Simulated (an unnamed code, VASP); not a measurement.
**InTe in two plane-wave programs**

One calculation is typed for both programs; each brings its own data sets. How far apart do they land? The cell is taken from a series of runs on this material, whose earlier steps may have relaxed, scaled, displaced or heated it; both programs get it as it stands.

Method: plane waves, with VASP 6.6.1 beside it; PBE, in the unnamed code.

## 1. The starting structure

The cell holds 4 atoms: 2 In and 2 Te. Its edges and angles: a = 4.559 Å, b = 4.428 Å, c = 34.500 Å, α = 90.0°, β = 90.0°, γ = 121.0°. Vacuum lies along c.

As a file:

```xyz
4
Lattice="4.5586 0.0000 0.0000 -2.2793 3.7960 0.0000 0.0000 0.0000 34.5000" Properties=species:S:1:pos:R:3
In    0.0000    2.5139   12.4146
In    0.0000    2.5139    9.5854
Te    2.2793    1.2821   13.7502
Te    2.2793    1.2821    8.2498
```

## 2. VASP: zone-centre phonons, PBE

Second derivatives magnify differences that forces hide, and they need a tight electronic threshold.

Lines of VASP's logs that name or quote its potential files are left out.

Input file INCAR:

```
SYSTEM = InTe
PREC = Accurate
ENCUT = 500
EDIFF = 1E-08
NELM = 120
ISMEAR = 0
SIGMA = 0.01
LREAL = .FALSE.
ALGO = Normal
GGA = PE
NBANDS = 25
LORBIT = 11
LWAVE = .FALSE.
LCHARG = .FALSE.
ISIF = 2
IBRION = 8
LASPH = .TRUE.
GGA_COMPAT = .FALSE.
EFERMI = MIDGAP
NELMDL = -8
KPAR = 2
```

Input file POSCAR:

```
InTe
1.0
    4.5585689157      0.0000000000      0.0000000000
   -2.2792844578      3.7959966211      0.0000000000
    0.0000000000      0.0000000000     34.5000080000
In Te
2 2
Direct
    0.3311282963      0.6622565926      0.3598444648
    0.3311282963      0.6622565926      0.2778365467
    0.6688717037      0.3377434074      0.3985551902
    0.6688717037      0.3377434074      0.2391258213
```

Input file KPOINTS:

```
Automatic mesh
0
Gamma
9 9 1
0 0 0
```

Potentials, in the order of the species: In_d and Te (PBE family, release 64).

Command:

```bash
$ mpirun -np 2 vasp_std
```

Numbers of over 12 decimals in the logs are rounded to 6 here.

The program printed:

```text
[banner, memory and clock lines left out]
running    2 mpi-ranks, on    1 nodes
 distrk:  each k-point on    1 cores,    2 groups
 distr:  one band on    1 cores,    1 groups

 POSCAR found type information on POSCAR InTe
 POSCAR found :  2 types and       4 ions
 LDA part: xc-table for (Slater+PW92), standard interpolation
 POSCAR, INCAR and KPOINTS ok, starting setup
 FFT: planning ... GRIDC
 FFT: planning ... GRID_SOFT
 FFT: planning ... GRID
 WAVECAR not read
 entering main loop
       N       E                     dE             d eps       ncg     rms          rms(c)
DAV:   1     0.276402196886E+03    0.27640E+03   -0.13659E+04  1410   0.107E+03
DAV:   2     0.129037711939E+02   -0.26350E+03   -0.25987E+03  1522   0.269E+02
DAV:   3    -0.120230152186E+02   -0.24927E+02   -0.24825E+02  1592   0.107E+02
DAV:   4    -0.129113772754E+02   -0.88836E+00   -0.88772E+00  1686   0.245E+01
DAV:   5    -0.129361532969E+02   -0.24776E-01   -0.24775E-01  1900   0.366E+00
DAV:   6    -0.129369262944E+02   -0.77300E-03   -0.77299E-03  1907   0.564E-01
DAV:   7    -0.129369545213E+02   -0.28227E-04   -0.28227E-04  1948   0.975E-02
DAV:   8    -0.129369556368E+02   -0.11156E-05   -0.11151E-05  1914   0.183E-02    0.667E+00
DAV:   9    -0.127444297785E+02    0.19253E+00   -0.42088E-01  1633   0.757E+00    0.436E+00
DAV:  10    -0.127365657591E+02    0.78640E-02   -0.31156E-01  1763   0.378E+00    0.914E-01
DAV:  11    -0.127306395304E+02    0.59262E-02   -0.29129E-02  1582   0.180E+00    0.698E-01
DAV:  12    -0.127311383044E+02   -0.49877E-03   -0.43932E-03  1627   0.370E-01    0.213E-01
DAV:  13    -0.127314802838E+02   -0.34198E-03   -0.40450E-04  1608   0.123E-01    0.546E-02
DAV:  14    -0.127316412911E+02   -0.16101E-03   -0.15556E-04  1394   0.595E-02    0.250E-02
[...]
DAV:  23    -0.127319113424E+02   -0.16661E-05   -0.11645E-08  1150   0.336E-04    0.265E-04
DAV:  24    -0.127319119958E+02   -0.65336E-06   -0.24022E-08  1097   0.362E-04    0.180E-04
DAV:  25    -0.127319124255E+02   -0.42973E-06   -0.85611E-11  1003   0.177E-04    0.583E-05
DAV:  26    -0.127319126784E+02   -0.25293E-06    0.23746E-09   982   0.117E-04    0.132E-04
DAV:  27    -0.127319128322E+02   -0.15376E-06    0.26802E-09   995   0.975E-05    0.472E-05
DAV:  28    -0.127319128823E+02   -0.50136E-07    0.38053E-09  1070   0.828E-05    0.491E-05
DAV:  29    -0.127319129023E+02   -0.19980E-07    0.40969E-09   983   0.445E-05    0.595E-06
DAV:  30    -0.127319129081E+02   -0.57889E-08    0.41602E-09   894   0.235E-05
   1 F= -.12731913E+02 E0= -.12731913E+02  d E =0.000000E+00
 Linear response reoptimize wavefunctions to high precision
DAV:   1    -0.127319129109E+02   -0.27667E-08    0.41707E-09   975   0.172E-05
DAV:   2    -0.127319129108E+02    0.61846E-10    0.41670E-09   736   0.100E-05
DAV:   3    -0.127319129108E+02   -0.36380E-10    0.41865E-09   683   0.702E-06
 Linear response DOF=           6
 Linear response progress:
  Degree of freedom:   1/  6
       N       E                     dE             d eps       ncg     rms          rms(c)
RMM:   1    -0.232833341361E+00   -0.23283E+00   -0.14032E-01  2966   0.406E+00
RMM:   2    -0.235128996455E+00   -0.22957E-02   -0.14642E-02  3386   0.866E-01    0.945E-02
RMM:   3    -0.235137316092E+00   -0.83196E-05   -0.17444E-03  3710   0.280E-01    0.430E-02
RMM:   4    -0.234990022737E+00    0.14729E-03   -0.16450E-04  3836   0.973E-02    0.270E-02
RMM:   5    -0.234949012413E+00    0.41010E-04   -0.21036E-05  3733   0.362E-02    0.513E-03
RMM:   6    -0.234936279820E+00    0.12733E-04   -0.44083E-06  3945   0.142E-02    0.188E-03
RMM:   7    -0.234935716590E+00    0.56323E-06   -0.94926E-07  3959   0.520E-03    0.670E-04
RMM:   8    -0.234933746242E+00    0.19703E-05    0.81294E-07  4038   0.233E-03    0.331E-04
RMM:   9    -0.234933017754E+00    0.72849E-06    0.12503E-06  4298   0.100E-03    0.180E-04
RMM:  10    -0.234933211635E+00   -0.19388E-06    0.77450E-07  4214   0.506E-04    0.715E-05
RMM:  11    -0.234933516645E+00   -0.30501E-06    0.23436E-07  4183   0.274E-04    0.312E-05
RMM:  12    -0.234933544259E+00   -0.27614E-07    0.17888E-07  4089   0.159E-04    0.215E-05
RMM:  13    -0.234933572389E+00   -0.28129E-07    0.85402E-08  4103   0.958E-05    0.854E-06
RMM:  14    -0.234933572188E+00    0.20113E-09    0.51135E-08  4231   0.602E-05    0.573E-06
 first order change of Fermi-energy  -0.19744E-03
 force on displaced ion       1 direction 1 :  -3.644   0.037  -0.004
 Linear response progress:
  Degree of freedom:   2/  6
       N       E                     dE             d eps       ncg     rms          rms(c)
RMM:   1    -0.232380420152E+00   -0.23238E+00   -0.13642E-01  1806   0.408E+00
RMM:   2    -0.234781808833E+00   -0.24014E-02   -0.14716E-02  2052   0.870E-01    0.933E-02
RMM:   3    -0.234800797492E+00   -0.18989E-04   -0.18263E-03  2279   0.285E-01    0.417E-02
RMM:   4    -0.234655704043E+00    0.14509E-03   -0.15421E-04  2354   0.984E-02    0.271E-02
RMM:   5    -0.234619930267E+00    0.35774E-04   -0.33110E-05  2291   0.358E-02    0.558E-03
RMM:   6    -0.234602403704E+00    0.17527E-04   -0.46665E-06  2402   0.145E-02    0.169E-03
RMM:   7    -0.234600549512E+00    0.18542E-05   -0.41602E-06  2433   0.533E-03    0.869E-04
RMM:   8    -0.234598653303E+00    0.18962E-05   -0.18110E-06  2338   0.226E-03    0.209E-04
[...]
Linear response progress:
  Degree of freedom:   3/  6
       N       E                     dE             d eps       ncg     rms          rms(c)
RMM:   1    -0.246882461463E+00   -0.24688E+00   -0.13330E-01  1796   0.418E+00
RMM:   2    -0.249600889410E+00   -0.27184E-02   -0.21388E-02  1985   0.997E-01    0.120E-01
RMM:   3    -0.249424028035E+00    0.17686E-03   -0.26237E-03  2300   0.360E-01    0.540E-02
RMM:   4    -0.249183768708E+00    0.24026E-03   -0.29041E-04  2305   0.112E-01    0.354E-02
RMM:   5    -0.249037500675E+00    0.14627E-03   -0.51551E-05  2218   0.468E-02    0.105E-02
RMM:   6    -0.249011855070E+00    0.25646E-04   -0.16100E-05  2365   0.204E-02    0.488E-03
RMM:   7    -0.249020438953E+00   -0.85839E-05   -0.84588E-07  2299   0.824E-03    0.381E-03
RMM:   8    -0.249027653075E+00   -0.72141E-05   -0.27453E-08  2452   0.335E-03    0.314E-03
RMM:   9    -0.249029194925E+00   -0.15418E-05   -0.32429E-07  2204   0.166E-03    0.861E-04
RMM:  10    -0.249030745797E+00   -0.15509E-05    0.56417E-07  2227   0.940E-04    0.490E-04
RMM:  11    -0.249029746347E+00    0.99945E-06    0.73138E-08  2569   0.489E-04    0.377E-04
RMM:  12    -0.249029230400E+00    0.51595E-06   -0.37493E-07  2219   0.411E-04    0.232E-04
RMM:  13    -0.249029955849E+00   -0.72545E-06   -0.11433E-07  2316   0.161E-04    0.128E-04
RMM:  14    -0.249030464356E+00   -0.50851E-06   -0.17320E-07  2340   0.249E-04    0.764E-05
RMM:  15    -0.249030544934E+00   -0.80578E-07   -0.54927E-08  2227   0.133E-04    0.149E-04
RMM:  16    -0.249030422560E+00    0.12237E-06   -0.29580E-08  2387   0.707E-05    0.646E-05
RMM:  17    -0.249030294812E+00    0.12775E-06   -0.18364E-08  2440   0.615E-05    0.345E-05
RMM:  18    -0.249030341760E+00   -0.46948E-07   -0.24444E-08  2264   0.358E-05    0.325E-05
RMM:  19    -0.249030411399E+00   -0.69639E-07    0.10264E-08  2439   0.340E-05    0.138E-05
RMM:  20    -0.249030407576E+00    0.38233E-08    0.18950E-08  2453   0.191E-05    0.101E-05
 first order change of Fermi-energy   0.18615E+00
 force on displaced ion       1 direction 3 :  -0.000  -0.165  -9.033
 Linear response progress:
  Degree of freedom:   4/  6
       N       E                     dE             d eps       ncg     rms          rms(c)
RMM:   1    -0.479533344748E-01   -0.47953E-01    0.60110E-02  3934   0.100E+00
RMM:   2    -0.461384646332E-01    0.18149E-02    0.59967E-04  3397   0.397E-01    0.925E-02
RMM:   3    -0.467279775553E-01   -0.58951E-03   -0.11847E-03  3916   0.146E-01    0.434E-02
RMM:   4    -0.468336324241E-01   -0.10565E-03   -0.10578E-04  3804   0.560E-02    0.277E-02
RMM:   5    -0.468953038150E-01   -0.61671E-04   -0.13751E-05  3789   0.227E-02    0.661E-03
RMM:   6    -0.468947853715E-01    0.51844E-06   -0.17268E-06  3794   0.738E-03    0.337E-03
RMM:   7    -0.468907168455E-01    0.40685E-05   -0.42364E-07  3623   0.331E-03    0.585E-04
RMM:   8    -0.468927693957E-01   -0.20526E-05    0.28813E-07  3937   0.113E-03    0.619E-04
RMM:   9    -0.468930097822E-01   -0.24039E-06    0.14890E-06  4144   0.391E-04    0.591E-04
RMM:  10    -0.468929418833E-01    0.67899E-07    0.10418E-07  3358   0.263E-04    0.149E-04
RMM:  11    -0.468931553072E-01   -0.21342E-06   -0.11184E-08  4086   0.962E-05    0.643E-05
RMM:  12    -0.468931531646E-01    0.21426E-08   -0.28488E-08  3948   0.431E-05    0.401E-05
 first order change of Fermi-energy  -0.74539E-04
 force on displaced ion       3 direction 1 :  -3.789  -0.005   0.000
 Linear response progress:
  Degree of freedom:   5/  6
       N       E                     dE             d eps       ncg     rms          rms(c)
RMM:   1    -0.474452254548E-01   -0.47445E-01    0.58689E-02  2383   0.998E-01
RMM:   2    -0.457338365817E-01    0.17114E-02    0.65853E-04  2076   0.396E-01    0.916E-02
RMM:   3    -0.463167677545E-01   -0.58293E-03   -0.11745E-03  2350   0.144E-01    0.421E-02
RMM:   4    -0.464184861596E-01   -0.10172E-03   -0.10102E-04  2361   0.547E-02    0.264E-02
RMM:   5    -0.464796115952E-01   -0.61125E-04   -0.13644E-05  2285   0.221E-02    0.657E-03
RMM:   6    -0.464810316570E-01   -0.14201E-05   -0.18845E-06  2322   0.728E-03    0.323E-03
RMM:   7    -0.464771831494E-01    0.38485E-05   -0.35499E-07  2220   0.318E-03    0.493E-04
RMM:   8    -0.464792748937E-01   -0.20917E-05   -0.26874E-08  2445   0.107E-03    0.603E-04
RMM:   9    -0.464794810610E-01   -0.20617E-06    0.22832E-07  2547   0.380E-04    0.564E-04
RMM:  10    -0.464794383056E-01    0.42755E-07    0.12501E-07  2010   0.243E-04    0.119E-04
RMM:  11    -0.464795990047E-01   -0.16070E-06    0.24711E-08  2471   0.888E-05    0.658E-05
RMM:  12    -0.464795980482E-01    0.95653E-09   -0.33968E-08  2546   0.357E-05    0.443E-05
 first order change of Fermi-energy  -0.23469E-02
 force on displaced ion       3 direction 2 :  -0.000  -3.948  -0.165
 Linear response progress:
  Degree of freedom:   6/  6
       N       E                     dE             d eps       ncg     rms          rms(c)
RMM:   1    -0.701526629086E-01   -0.70153E-01    0.65263E-02  2388   0.979E-01
RMM:   2    -0.691166667289E-01    0.10360E-02   -0.23997E-04  1972   0.370E-01    0.894E-02
RMM:   3    -0.691814655676E-01   -0.64799E-04   -0.44773E-04  2328   0.162E-01    0.461E-02
RMM:   4    -0.691947262525E-01   -0.13261E-04   -0.68231E-05  2370   0.487E-02    0.353E-02
RMM:   5    -0.691464167988E-01    0.48309E-04   -0.45296E-05  2307   0.289E-02    0.808E-03
RMM:   6    -0.691371910035E-01    0.92258E-05   -0.68637E-06  2319   0.100E-02    0.724E-03
RMM:   7    -0.691346861688E-01    0.25048E-05   -0.10297E-06  2305   0.406E-03    0.426E-03
RMM:   8    -0.691334085633E-01    0.12776E-05   -0.15072E-06  2196   0.222E-03    0.260E-03
RMM:   9    -0.691345410540E-01   -0.11325E-05   -0.21174E-07  2253   0.132E-03    0.883E-04
RMM:  10    -0.691338667700E-01    0.67428E-06   -0.17575E-07  2400   0.536E-04    0.359E-04
RMM:  11    -0.691346868085E-01   -0.82004E-06   -0.68901E-08  2277   0.287E-04    0.273E-04
RMM:  12    -0.691365470952E-01   -0.18603E-05   -0.59087E-08  2062   0.518E-04    0.352E-04
RMM:  13    -0.691366095182E-01   -0.62423E-07   -0.10501E-07  2333   0.149E-04    0.231E-04
RMM:  14    -0.691371484057E-01   -0.53889E-06   -0.17197E-07  2078   0.250E-04    0.103E-04
RMM:  15    -0.691371486537E-01   -0.24804E-09    0.12860E-08  2302   0.107E-04    0.622E-05
 first order change of Fermi-energy  -0.18240E+00
 force on displaced ion       3 direction 3 :  -0.000  -0.175  -4.669
 Linear response finished
```

[end of part 1 of 2]

[Lines on the potential files, build, host, timing and source positions are cut from VASP's logs without a mark.]

[Logs are printed without paths, hosts, clocks, repeated set-up lines and the standing remarks that a program may print on its own settings, such as how far it seeks lower states.]

[Hosts, paths, dates, database ids (printed as entryN), source tags and the programs' standing remarks are cut or masked in the printed files.]

[VASP runs that did not converge can be left out without a line of their own.]
